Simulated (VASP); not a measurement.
# LuP (CsCl type) (Pm-3m) in VASP: notebook, part 2 of 2

VASP 6.6.1. The steps go on from the part before.

## (3) Relaxation of cell and atoms, LDA

This run uses another cell than the first one, of 16.65 Å³/atom.

Contents of INCAR:

```
SYSTEM = LuP
  PREC = Accurate
  ENCUT = 600
  EDIFF = 1E-6
  ISMEAR = -1
  SIGMA = 0.1
  LREAL = .False.
  LASPH = .True.
  NELM = 100
  ALGO = Normal
  ISIF = 3
  LWAVE = .False.
  LCHARG = .False.
  GGA = CA
  IBRION = 2
  NSW = 60
  EDIFFG = -0.005
```

Contents of KPOINTS:

```
Automatic mesh
0
Gamma
  12 12 12
  0 0 0
```

Contents of POSCAR:

```
LuP
1.0
    3.2172230810      0.0000000000      0.0000000000
    0.0000000000      3.2172230810      0.0000000000
    0.0000000000      0.0000000000      3.2172230810
Lu P
1 1
Direct
    0.0000000000      0.0000000000      0.0000000000
    0.5000000000      0.5000000000      0.5000000000
```

Potentials or basis: VASP PAW PBE potentials, release 64 (Lu, P).

Launch:

```
> cat potpaw_PBE.64/Lu/POTCAR potpaw_PBE.64/P/POTCAR > POTCAR
> mpirun -np 1 vasp_std > vasp.out
```

OUTCAR:

```text
SYSTEM = LuP
   PREC = Accurate
   ENCUT = 600
   EDIFF = 1E-6
   ISMEAR = -1
   LREAL = .False.
   LASPH = .True.
   NELM = 100
   ISIF = 3
   GGA = CA
   IBRION = 2
   NSW = 60
   EDIFFG = -0.005

 ion  position               nearest neighbor table
   1  0.000  0.000  0.000-   2 2.79   2 2.79   2 2.79   2 2.79   2 2.79   2 2.79   2 2.79   2 2.79

   2  0.500  0.500  0.500-   1 2.79   1 2.79   1 2.79   1 2.79   1 2.79   1 2.79   1 2.79   1 2.79

  LATTYP: Found a simple cubic cell.
 ALAT       =     3.2172230810

  Lattice vectors:

 A1 = (   3.2172230810,   0.0000000000,   0.0000000000)
 A2 = (   0.0000000000,   3.2172230810,   0.0000000000)
 A3 = (   0.0000000000,   0.0000000000,   3.2172230810)

Analysis of symmetry for initial positions (statically):
=====================================================================
 Subroutine PRICEL returns:
 Original cell was already a primitive cell.

 Routine SETGRP: Setting up the symmetry group for a
 simple cubic supercell.

 Subroutine GETGRP returns: Found 48 space group operations
 (whereof 48 operations were pure point group operations)
 out of a pool of 48 trial point group operations.

The static configuration has the point symmetry O_h .

Analysis of symmetry for dynamics (positions and initial velocities):
=====================================================================
 Subroutine PRICEL returns:
 Original cell was already a primitive cell.

 Routine SETGRP: Setting up the symmetry group for a
 simple cubic supercell.

 Subroutine GETGRP returns: Found 48 space group operations
 (whereof 48 operations were pure point group operations)
 out of a pool of 48 trial point group operations.

The dynamic configuration has the point symmetry O_h .

 Subroutine INISYM returns: Found 48 space group operations
 (whereof 48 operations are pure point group operations),
 and found     1 'primitive' translations

----------------------------------------------------------------------------------------

                                     Primitive cell

  volume of cell :      33.2999

  direct lattice vectors                    reciprocal lattice vectors
     3.217223081  0.000000000  0.000000000     0.310827063  0.000000000  0.000000000
     0.000000000  3.217223081  0.000000000     0.000000000  0.310827063  0.000000000
     0.000000000  0.000000000  3.217223081     0.000000000  0.000000000  0.310827063

  length of vectors
     3.217223081  3.217223081  3.217223081     0.310827063  0.310827063  0.310827063

  position of ions in fractional coordinates (direct lattice)
     0.000000000  0.000000000  0.000000000
     0.500000000  0.500000000  0.500000000

  ion indices of the primitive-cell ions
   primitive index   ion index
                 1           1
                 2           2

----------------------------------------------------------------------------------------

 KPOINTS: Automatic mesh

Automatic generation of k-mesh.
 Grid dimensions read from file:
 generate k-points for:   12   12   12

 Generating k-lattice:
[... 54 lines left out ...]
   ISTART =      0    job   : 0-new  1-cont  2-samecut
   ICHARG =      2    charge: 1-file 2-atom 10-const
   ISPIN  =      1    spin polarized calculation?
   LNONCOLLINEAR =      F non collinear calculations
   LSORBIT =      F    spin-orbit coupling
   LASPH  =      T    aspherical Exc in radial PAW
   ENCUT  =  600.0 eV  44.10 Ry    6.64 a.u.   6.43  6.43  6.43*2*pi/ulx,y,z
   NELM   =    100;   NELMIN=  2; NELMDL= -5     # of ELM steps
   EDIFF  = 0.1E-05   stopping-criterion for ELM
   LREAL  =      F    real-space projection
   EDIFFG = -.5E-02   stopping-criterion for IOM
   NSW    =     60    number of steps for IOM
   IBRION =      2    ionic relax: 0-MD 1-quasi-New 2-CG
   NFREE  =      1    steps in history (QN), initial steepest desc. (CG)
   ISIF   =      3    stress and relaxation
   ISYM   =      2    0-nonsym 1-usesym 2-fastsym
   POTIM  = 0.5000    time-step for ionic-motion
   TEBEG  =    0.0;   TEEND  =   0.0 temperature during run
   PSTRESS=    0.0 pullay stress
   NELECT =      30.0000    total number of electrons
   NUPDOWN=      -1.0000    fix difference up-down
   EMIN   =  10.00;   EMAX   =-10.00  energy-range for DOS
   EFERMI =   0.00;   METHOD = LEGACY
   ISMEAR =    -1;   SIGMA  =   0.10  broadening in eV -4-tet -1-fermi 0-gaus
   EFERMI_NEDOS =   21; number of points for ismear=-14 and -15
   IALGO  =     38    algorithm
   IMIX   =      4    mixing-type and parameters
     AMIX     =   0.40;   BMIX     =  1.00
     AMIX_MAG =   1.60;   BMIX_MAG =  1.00
  volume/ion in A,a.u.               =      16.65       112.36
  Fermi-wavevector in a.u.,A,eV,Ry     =   1.581129  2.987901 34.014158  2.499970
  Thomas-Fermi vector in A             =   2.681252
   LORBIT       =      0    0 simple, 1 ext, 2 COOP (PROOUT), +10 PAW based schemes
   GGA     = CA    functional components
   LHFCALC =     F    Hartree Fock is set to
   AEXX    =    0.0000 exact exchange contribution
   IVDW    =     0    specifies the selected vdW correction
   LEPSILON=     F    determine dielectric tensor
   LRPA    =     F    only Hartree local field effects (RPA)
 conjugate gradient relaxation of ions
 non-spin polarized calculation
  energy-cutoff  :      600.00
  volume of cell :       33.30
 maximum number of plane-waves:      1141
 NGX is ok and might be reduce to    28
   NGX = 13   NGY = 13   NGZ = 13

--------------------------------------- Ionic step        1  -------------------------------------------

 number of electron      30.0000011 magnetization

 Free energy of the ion-electron system (eV)
  ---------------------------------------------------
  ext. energy  EPLUGINS =         0.00000000
  ---------------------------------------------------
  free energy    TOTEN  =       -13.24318392 eV

  energy without entropy =      -13.20854601  energy(sigma->0) =      -13.22586496

------------------------ aborting loop because EDIFF is reached ----------------------------------------

  FORCE on cell =-STRESS in cart. coord.  units (eV):
  Direction    XX          YY          ZZ          XY          YZ          ZX
  --------------------------------------------------------------------------------------
  -------------------------------------------------------------------------------------
  Total        2.6521970      2.6521970      2.6521970     -0.0000000     -0.0000000      0.0000000
  in kB      127.6065094    127.6065094    127.6065094     -0.0000000     -0.0000000      0.0000000
  external PRESSURE =     127.6065094 kB  Pullay stress =       0.0000000 kB
[... 89 lines left out ...]
  FREE ENERGIE OF THE ION-ELECTRON SYSTEM (eV)
  ---------------------------------------------------
  free  energy   TOTEN  =       -13.3676924932 eV

  energy  without entropy=      -13.3340679660  energy(sigma->0) =      -13.35088023

[... ionic steps 4 to 20 ...]

--------------------------------------- Ionic step       21  -------------------------------------------

 number of electron      29.9999988 magnetization

------------------------ aborting loop because EDIFF is reached ----------------------------------------
[... 67 lines left out ...]
--------------------------------------- Ionic step       23  -------------------------------------------

 number of electron      29.9999988 magnetization

 Free energy of the ion-electron system (eV)
  ---------------------------------------------------
  ext. energy  EPLUGINS =         0.00000000
  ---------------------------------------------------
  free energy    TOTEN  =       -13.36773748 eV

  energy without entropy =      -13.33410090  energy(sigma->0) =      -13.35091919

 E-fermi :   5.4950     XC(G=0): -12.0402

 val. band max:        5.4857047717   @ k =   0.1667   0.0000   0.0000
 cond. band min:       5.5193601065   @ k =   0.1667   0.0833   0.0000
 fundamental gap:      0.0336553348
 Fermi energy:         5.4950177322

 k-point     1 :       0.0000    0.0000    0.0000
  band No.  band energies     occupation
      1     -50.3274      2.00000
      2     -21.0601      2.00000
      3     -21.0601      2.00000
      4     -21.0601      2.00000
      5      -6.6741      2.00000
      6       0.5248      2.00000
[... 505 lines left out ...]
      6       0.4219      2.00000
[... 11 lines left out ...]
     18       9.6553      0.00000
     19       9.9851      0.00000

 [... further k-points ...]

------------------------ aborting loop because EDIFF is reached ----------------------------------------

  FORCE on cell =-STRESS in cart. coord.  units (eV):
  Direction    XX          YY          ZZ          XY          YZ          ZX
  --------------------------------------------------------------------------------------
  -------------------------------------------------------------------------------------
  Total       -0.0024330     -0.0024330     -0.0024330      0.0000000      0.0000000      0.0000000
  in kB       -0.1061132     -0.1061132     -0.1061132      0.0000000      0.0000000      0.0000000
  external PRESSURE =      -0.1061132 kB  Pullay stress =       0.0000000 kB
[... 17 lines left out ...]
  FREE ENERGIE OF THE ION-ELECTRON SYSTEM (eV)
  ---------------------------------------------------
  free  energy   TOTEN  =       -13.3677374823 eV

  energy  without entropy=      -13.3341009025  energy(sigma->0) =      -13.35091919

 reached required accuracy - stopping structural energy minimisation
```

OSZICAR:

```text
N       E                     dE             d eps       ncg     rms          rms(c)
DAV:   1     0.124529767124E+03    0.12453E+03   -0.13680E+04  3984   0.571E+03
DAV:   2    -0.300125928689E+01   -0.12753E+03   -0.12306E+03  3262   0.445E+02
[... 161 lines left out ...]
DAV:   1    -0.133677878702E+02   -0.51426E-04   -0.53957E-04  5418   0.438E-01    0.532E-02
DAV:   2    -0.133677390406E+02    0.48830E-04   -0.15279E-04  5454   0.379E-01    0.171E-02
DAV:   3    -0.133677345612E+02    0.44794E-05   -0.34784E-05  5337   0.354E-02    0.423E-03
DAV:   4    -0.133677359018E+02   -0.13406E-05   -0.32003E-06  4171   0.296E-02    0.315E-03
DAV:   5    -0.133677373318E+02   -0.14300E-05   -0.44034E-06  4629   0.125E-02    0.286E-03
DAV:   6    -0.133677374823E+02   -0.15049E-06   -0.40348E-07  1933   0.881E-03
  23 F= -.13367737E+02 E0= -.13350919E+02  d E =-.808442E-04
```

CONTCAR:

```text
LuP
   1.00000000000000
     3.3242431799952499   -0.0000000000000000   -0.0000000000000000
    -0.0000000000000000    3.3242431799952499   -0.0000000000000000
     0.0000000000000000   -0.0000000000000000    3.3242431799952499
  Lu              P
     1     1
Direct
     0.0000000000000000    0.0000000000000000    1.0000000000000000
     0.5000000000000000    0.5000000000000000    0.5000000000000000

  0.00000000E+00  0.00000000E+00  0.00000000E+00
  0.00000000E+00  0.00000000E+00  0.00000000E+00
```

Wall time 9.2 min (1 thread of Intel Xeon Platinum 8375C at 2.90GHz (Ice Lake), shared host); peak memory 0.22 GiB.

Results:

| Property | Result |
| --- | --- |
| Free energy | -13.3677 eV |
| Relaxed volume | 18.37 Å³/atom |
| Relaxed cell | a = 3.324 Å, b = 3.324 Å, c = 3.324 Å, α = 90.00°, β = 90.00°, γ = 90.00° |
| Space group after relaxing (to 0.1 Å) | Pm-3m (No. 221) |
| Energy gained by relaxing | 62.3 meV/atom |
| Ionic steps | 23 |
| Pressure after relaxing | 0.0 GPa |
| Band gap on the k mesh | zero (bands 15 and 16 overlap by 0.82 eV) |

The path:
| step | energy change (eV) | largest force (eV/Å) | pressure (GPa) | volume (Å³) |
| --- | --- | --- | --- | --- |
| 1 | 0.0000 | 0.0000 | 12.76 | 33.30 |
| 2 | -0.0360 | 0.0000 | -8.37 | 40.11 |
| 3 | -0.1245 | 0.0000 | -0.33 | 36.80 |
| 4 | -0.1245 | 0.0000 | -0.11 | 36.70 |
| 5 | -0.1245 | 0.0000 | 0.15 | 36.63 |
| 6 | -0.1245 | 0.0000 | 0.21 | 36.63 |
| 7 | -0.1245 | 0.0000 | 0.25 | 36.64 |
| 8 | -0.1245 | 0.0000 | 0.34 | 36.64 |
| 9 | -0.1245 | 0.0000 | 0.33 | 36.64 |
| 10 | -0.1245 | 0.0000 | 0.31 | 36.64 |
| 11 | -0.1245 | 0.0000 | 0.30 | 36.64 |
| 12 | -0.1245 | 0.0000 | 0.28 | 36.64 |
| 13 | -0.1245 | 0.0000 | 0.24 | 36.64 |
| 14 | -0.1245 | 0.0000 | 0.24 | 36.64 |
| 15 | -0.1245 | 0.0000 | 0.25 | 36.64 |
| 16 | -0.1245 | 0.0000 | 0.37 | 36.65 |
| 17 | -0.1245 | 0.0000 | 0.23 | 36.66 |
| 18 | -0.1245 | 0.0000 | 0.19 | 36.68 |
| 19 | -0.1246 | 0.0000 | 0.09 | 36.73 |
| 20 | -0.1245 | 0.0000 | -0.07 | 36.82 |
| 21 | -0.1245 | 0.0000 | -0.22 | 36.78 |
| 22 | -0.1246 | 0.0000 | -0.11 | 36.74 |
| 23 | -0.1246 | 0.0000 | -0.01 | 36.73 |

Final structure:
```
Lu P
1.0
     3.32424    0.00000    0.00000
     0.00000    3.32424    0.00000
     0.00000    0.00000    3.32424
Lu P
1 1
Direct
  0.00000 0.00000 0.00000
  0.50000 0.50000 0.50000
```

Levels at points of the mesh, in eV from the Fermi level:
```csv
k point,band 12,band 13,band 14,band 15,band 16,band 17,band 18,band 19
"(0.00, 0.00, 0.00)",-4.90,-1.04,-1.04,0.38,0.38,0.38,4.13,4.83
"(0.50, 0.00, 0.00)",-4.89,-4.89,-0.98,-0.98,0.34,5.59,5.62,6.25
"(0.50, 0.50, 0.00)",-4.89,-3.36,-3.36,-1.33,1.62,2.34,2.34,3.77
"(0.50, 0.50, 0.50)",-4.78,-4.78,-4.78,-4.74,4.10,4.10,4.10,7.50
```

Caveat: the PAW data sets were made with another functional, which shifts forces and pressure a little; spin-orbit coupling is left out, which moves the levels of the heavy elements.
